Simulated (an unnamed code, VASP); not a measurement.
# Cross-check of Ni (Ni wire along [100], 16 atoms a period) between VASP and the unnamed code

Aim: how closely do two programs agree when they are given the same cell, functional and k mesh? The cell is taken from a series of runs on this material, whose earlier steps may have relaxed, scaled, displaced or heated it; both programs get it as it stands.

Program: the unnamed code. Level of theory: plane waves, with VASP 6.6.1 beside it; PBE. Results are calculated unless marked as measured.

## (1) Set-up

The cell holds 16 atoms: 16 Ni. Its edges and angles: a = 13.840 Å, b = 12.080 Å, c = 2.424 Å, α = 90.0°, β = 90.0°, γ = 90.0°. Vacuum lies along a and b. The structure's axis is c.

## (2) the unnamed code: single point, PBE

The unnamed code runs on its default PAW (the set named soft_2) files.

With cell and atoms fixed, the geometry can't cause a difference; cores, projectors, grids and the points listed under the comparison can.

The input, input.yaml:

```yaml
crystal:
  lattice:
    - [13.84, 0.0, 0.0]
    - [0.0, 12.08, 0.0]
    - [0.0, 0.0, 2.4238224731]
  atoms:
    - { symbol: Ni, position: [0.215564183, 0.406887617, 0.0], spin: 0.8 }
    - { symbol: Ni, position: [0.322396368, 0.249492111, 0.0], spin: 0.77 }
    - { symbol: Ni, position: [0.304514778, 0.578091262, 0.0], spin: 0.74 }
    - { symbol: Ni, position: [0.520782534, 0.416698025, 0.0], spin: 0.71 }
    - { symbol: Ni, position: [0.512957695, 0.755362467, 0.0], spin: 0.74 }
    - { symbol: Ni, position: [0.627249477, 0.25246354, 0.0], spin: 0.73 }
    - { symbol: Ni, position: [0.618910224, 0.589975467, 0.0], spin: 0.72 }
    - { symbol: Ni, position: [0.828446994, 0.433961875, 0.0], spin: 0.74 }
    - { symbol: Ni, position: [0.36606219, 0.414512797, 0.5], spin: 0.68 }
    - { symbol: Ni, position: [0.361206695, 0.74020036, 0.5], spin: 0.76 }
    - { symbol: Ni, position: [0.474391194, 0.246141869, 0.5], spin: 0.7 }
    - { symbol: Ni, position: [0.463092861, 0.583741494, 0.5], spin: 0.76 }
    - { symbol: Ni, position: [0.676111298, 0.423014456, 0.5], spin: 0.79 }
    - { symbol: Ni, position: [0.664770323, 0.755287663, 0.5], spin: 0.75 }
    - { symbol: Ni, position: [0.780071249, 0.267420604, 0.5], spin: 0.74 }
    - { symbol: Ni, position: [0.772142457, 0.595357666, 0.5], spin: 0.74 }
magnetization:
  spin_polarized: true
kpoints:
  mp_grid: { grid: [1, 1, 34] }
  band_path: { path: ["Γ", Z], npoints: 50 }
scf:
  occupations: { method: fermi_dirac, width: 0.05 }
hamiltonian:
  xc: pbe
output:
  dos: { e_range: [-5, 4] }
  write_potential: true
  write_density: true
  volumetric_format: npy
  elf: true
```

Command:

```bash
> dft run input.yaml --threads 4 --pin off --max-ram 16384MiB --backend cpu --events-out ev --progress --plain --runs-dir out
```

Numbers of over 12 decimals in the logs are rounded to 6 here.

Log:

```text
Engine: dft, aarch64-unknown-linux-gnu
Pseudopotentials: kind: paw
Pseudopotential: Ni, paw, valence charge 18, recommended cutoff 420 eV (normal), Ni.paw
Functional definition: PBE
  parameter kappa = 0.804
  parameter beta = 0.066725
  exchange = pbe_x(kappa = kappa, mu = beta*pi^2/3)
  correlation = pbe_c(beta = beta)
Crystal: 16 atoms, lattice volume = 405.232 Å³
Basis set: ecut = 420 eV, 7851 PW (Γ)
Bands: 180, of which v1, the nominal top of the filled ones, is band 144 counted from 1 (143 counted from 0)
Symmetry: 2 space group operations
Space group: Pm (ITA 6), of the structure as read, at distance tolerance 7.4e-5 Å
Magnetic group: BNS 6.18 (UNI 25), of the structure as read, at distance tolerance 7.4e-5 Å
k-points: 18 of 34
Non-local potential: Ni, projectors of the file, l = 0: 3, l = 1: 2, l = 2: 3, l = 3: 1
PAW form: soft (Blöchl's): semilocal exchange-correlation on the pseudo side does not see the compensation charge
PAW one-centre angular grid: Ni, 590 points (default); XC on 64 Gauss nodes
Initial density: superposition of atomic densities (neutral atoms: chi_scale 0, normalization atom)
Starting moments: Σ|m| = 11.87 μB on 16 of 16 sites
Initial wavefunctions: pseudopotential atomic-orbital guess
Functional: x = pbe(κ = 0.804, μ = 0.219515), c = pbe(β = 0.066725)
SCF iter   1: F=—  HF=-93408.978276 eV  |F-HF|=—  |Δ(HF+E_count)|=         —  Δρ=3.40e-2 (↑2.66e-2 ↓3.40e-2)  dr2=2.14e1  dr2_m=2.39e0  M=13.759 μB ∫|m|=14.444 μB  β_m=0.30  ethr=3.10e-3  ⟨swp⟩=7.1  Hψ=27271  notcnv=0  defer=386
Mixer restart at iter 1: flushing history
preconditioner: auto → LDOS  [metal: Δε(μ)=0.000 eV  Ē_g=6.829 eV  σ=0.050 eV  W_gap=0.00  n_scr=86 (ndim 8)  ℏωp=23.3 eV  f_vac=0.473  D(μ)=37.76/eV (n_scr^D=494)]
spin=Collinear: LDOS preconditioning applied to the charge; magnetization (m = ρ↑ − ρ↓) channel mixes plain (no charge-response kernel on spin).
SCF iter   2: F=—  HF=-93411.293049 eV  |F-HF|=—  |Δ(HF+E_count)|=    2.31e0  Δρ=2.85e-2 (↑2.85e-2 ↓1.04e-2)  dr2=4.72e0  dr2_m=8.35e-1  M=13.085 μB ∫|m|=14.028 μB  β_m=0.36  ethr=3.10e-3  ⟨swp⟩=2.2  Hψ=10700  notcnv=0  defer=686
SCF iter   3: F=—  HF=-93419.012503 eV  |F-HF|=—  |Δ(HF+E_count)|=    7.72e0  Δρ=9.36e-3 (↑9.36e-3 ↓8.72e-3)  dr2=5.66e-1  dr2_m=2.18e-1  M=12.780 μB ∫|m|=13.922 μB  β_m=0.42  ethr=1.64e-3  ⟨swp⟩=2.9  Hψ=10656  notcnv=0  defer=704
SCF iter   4: F=—  HF=-93423.088018 eV  |F-HF|=—  |Δ(HF+E_count)|=    4.08e0  Δρ=7.31e-3 (↑5.01e-3 ↓7.31e-3)  dr2=4.21e-1  dr2_m=2.30e-2  M=11.974 μB ∫|m|=13.369 μB  β_m=0.69  ethr=1.97e-4  ⟨swp⟩=3.0  Hψ=10139  notcnv=0  defer=712
SCF iter   5: F=—  HF=-93424.919920 eV  |F-HF|=—  |Δ(HF+E_count)|=    1.83e0  Δρ=7.11e-3 (↑2.19e-3 ↓7.11e-3)  dr2=2.10e-1  dr2_m=3.24e-2  M=11.488 μB ∫|m|=13.016 μB  β_m=0.84  ethr=1.46e-4  ⟨swp⟩=2.7  Hψ=10032  notcnv=0  defer=712
SCF iter   6: F=—  HF=-93425.067308 eV  |F-HF|=—  |Δ(HF+E_count)|=   1.47e-1  Δρ=6.47e-3 (↑2.47e-3 ↓6.47e-3)  dr2=1.91e-1  dr2_m=2.08e-2  M=11.277 μB ∫|m|=12.806 μB  β_m=0.79  ethr=7.30e-5  ⟨swp⟩=2.0  Hψ=10630  notcnv=0  defer=744
SCF iter   7: F=—  HF=-93425.051396 eV  |F-HF|=—  |Δ(HF+E_count)|=   1.59e-2  Δρ=1.10e-3 (↑1.10e-3 ↓1.09e-3)  dr2=9.30e-3  dr2_m=1.68e-3  M=11.286 μB ∫|m|=12.823 μB  β_m=0.71  ethr=6.64e-5  ⟨swp⟩=2.0  Hψ=9785  notcnv=0  defer=744
SCF iter   8: F=—  HF=-93425.049703 eV  |F-HF|=—  |Δ(HF+E_count)|=   1.69e-3  Δρ=7.86e-4 (↑4.09e-4 ↓7.86e-4)  dr2=1.94e-3  dr2_m=7.52e-4  M=11.284 μB ∫|m|=12.819 μB  β_m=0.78  ethr=3.23e-6  ⟨swp⟩=3.2  Hψ=14807  notcnv=0  defer=744
SCF iter   9: F=—  HF=-93425.049442 eV  |F-HF|=—  |Δ(HF+E_count)|=   2.61e-4  Δρ=4.42e-4 (↑1.58e-4 ↓4.42e-4)  dr2=8.23e-4  dr2_m=1.60e-4  M=11.288 μB ∫|m|=12.822 μB  β_m=0.70  ethr=6.74e-7  ⟨swp⟩=2.1  Hψ=10431  notcnv=0  defer=744
SCF iter  10: F=—  HF=-93425.049381 eV  |F-HF|=—  |Δ(HF+E_count)|=   6.11e-5  Δρ=2.50e-4 (↑1.23e-4 ↓2.50e-4)  dr2=3.21e-4  dr2_m=2.81e-5  M=11.288 μB ∫|m|=12.821 μB  β_m=0.60  ethr=2.86e-7  ⟨swp⟩=2.0  Hψ=10307  notcnv=0  defer=744
SCF iter  11: F=—  HF=-93425.049309 eV  |F-HF|=—  |Δ(HF+E_count)|=   7.13e-5  Δρ=1.14e-4 (↑4.93e-5 ↓1.14e-4)  dr2=5.34e-5  dr2_m=6.77e-6  M=11.285 μB ∫|m|=12.819 μB  β_m=0.53  ethr=1.11e-7  ⟨swp⟩=2.0  Hψ=11569  notcnv=0  defer=744
SCF iter  12: F=—  HF=-93425.049298 eV  |F-HF|=—  |Δ(HF+E_count)|=   1.12e-5  Δρ=4.03e-5 (↑1.54e-5 ↓4.03e-5)  dr2=4.02e-6  dr2_m=1.39e-6  M=11.286 μB ∫|m|=12.819 μB  β_m=0.59  ethr=1.85e-8  ⟨swp⟩=2.0  Hψ=9317  notcnv=0  defer=744
SCF iter  13: F=—  HF=-93425.049299 eV  |F-HF|=—  |Δ(HF+E_count)|=   3.05e-7  Δρ=3.03e-5 (↑1.41e-5 ↓3.03e-5)  dr2=3.46e-6  dr2_m=5.82e-7  M=11.286 μB ∫|m|=12.819 μB  β_m=0.63  ethr=1.40e-9  ⟨swp⟩=2.2  Hψ=11848  notcnv=0  defer=744
[...]
NSCF: frozen V_eff on 51 k-points
SCF converged after 18 iterations
Magnetization: 11.2857 μB (149.6429 up, 138.3571 down)
Absolute magnetization: 12.8310 μB (∫|ρ↑−ρ↓|, with the PAW one-centre terms)
Spin contamination: 0.1691 ħ² per cell (⟨S²⟩ above its minimum at these occupations)
Per-site moments (μB) at R_I (Å): [(0.798100, 0.992811), (0.773606, 0.993536), (0.751414, 0.992811), (0.716006, 0.999827), (0.736242, 0.999827), (0.723459, 0.999827), (0.721351, 0.998512), (0.743738, 0.999827), (0.683223, 0.994099), (0.765956, 0.972712), (0.700265, 0.999827), (0.758100, 0.972712), (0.792498, 0.976411), (0.751105, 0.998512), (0.744353, 0.976411), (0.744901, 0.999827)]
Free energy (F): -93425.049300 eV
Harris-Foulkes:  -93425.049300 eV  (|F-HF|=1.40e-8)
Internal energy: -93424.770112 eV  (E = F + TS)
E sigma→0 (E₀):  -93424.909706 eV
Entropy (-TS):   -0.279188 eV (-17.449 meV/atom)
Fermi energy:    5.250633 eV
--- Per-component energies (eV) ---
  E_band       = -8217.408582
  E_kinetic    = 4511.332039
  E_local      = -222115.468142  (includes V_loc(G=0)·N_el)
  E_nonlocal   = 10209.129807
  E_hartree    = 104682.832242
  E_xc         = -1340.869180
  E_vxc        = -1727.388404  (∫ρ·V_xc dr)
  E_paw        = -26106.976730  (= ΣΔE_a)
  E_vpaw       = -8460.669459  (= ΣTr[D̂ρ^β])
  E_aug_tail   = 0.008849  (compensation charges beyond the density's cutoff)
  E_ewald      = 36735.241003
  E_smearing   = -0.279188  (= −TS)
  E_closure    = -0.000000  (closes the sum)
  Σ components = -93425.049300   (vs F -93425.049300, Δ=0.00e0)
--- Band table (eV; the first three rows and the last of 36) ---
  k-point 0 ↑: bands = [... 140 lower, 4.4676, 4.5005, 4.5213, 4.5308, 4.5617, 4.6057, 4.6196, 4.6496, ... 32 higher]
  k-point 1 ↑: bands = [... 140 lower, 4.4764, 4.4960, 4.5191, 4.5368, 4.5437, 4.5949, 4.6050, 4.6399, ... 32 higher]
  k-point 2 ↑: bands = [... 140 lower, 4.4502, 4.4762, 4.5085, 4.5186, 4.5340, 4.5739, 4.5867, 4.6087, ... 32 higher]
  k-point 17 ↓: bands = [... 140 lower, 5.5860, 5.6078, 5.7359, 5.7848, 6.8830, 6.9340, 7.0277, 7.0960, ... 32 higher]
```

It took 8 min on 4 threads of Arm Neoverse V1, shared host; peak memory 4.3 GiB.

(Continued in part 2 of 2.)

[Lines on the potential files, build, host, timing and source positions are cut from VASP's logs without a mark.]

[Logs are printed without paths, hosts, clocks, repeated set-up lines and the standing remarks that a program may print on its own settings, such as how far it seeks lower states.]

[Hosts, paths, dates, database ids (printed as entryN), source tags and the programs' standing remarks are cut or masked in the printed files.]

[VASP runs that did not converge can be left out without a line of their own.]
